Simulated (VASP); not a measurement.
BP (zinc blende), at 1.04 of the tabulated volume:

```yaml
crystal:
  lattice:
    - [0.00000, 2.29987, 2.29987]
    - [2.29987, 0.00000, 2.29987]
    - [2.29987, 2.29987, 0.00000]
  atoms:
    - { symbol: B, position: [0.00000, 0.00000, 0.00000] }
    - { symbol: P, position: [0.25000, 0.25000, 0.25000] }
```

The lowest empty band near the point 0.84 of the way from Γ to X, direction across the valley's axis, from PBE with spin-orbit coupling in VASP (PAW); its two spin partners are averaged. "The edge" below is this point and its level, slightly off the valley's minimum along the axis. The gap over the points computed is 1.28 eV, with the lowest empty level at 0.81 of the way from Γ to X, and the next band on that side lies 0.90 eV away at the edge.

Run with 520 eV cut-off, 11×11×11 Γ-centred mesh, Gaussian smearing of 0.050 eV, potentials B P.

| distance from the edge in k (1/Å) | distance in energy (meV) |
|---|---|
| 0.018 | 5.4 |
| 0.025 | 10.4 |
| 0.035 | 20.4 |
| 0.050 | 41.4 |
| 0.070 | 80.7 |

Question: Fit the parabola E = ħ²k²/2m* (ħ²/2m0 = 3.810 eV Å²) and predict the row at 0.095 1/Å.

Answer: The electron mass is m* = 0.231 m0, and so 148.9 meV. The run gave 147.3 meV, -1.6 meV from the fit, since the band rises more slowly than a parabola farther from the edge.

Left out are points under 3 meV from the edge, since the levels carry 0.1 meV, and points farther than half the way to the next band.

The compound is BP in the zinc blende structure. The cell was not relaxed at this level.
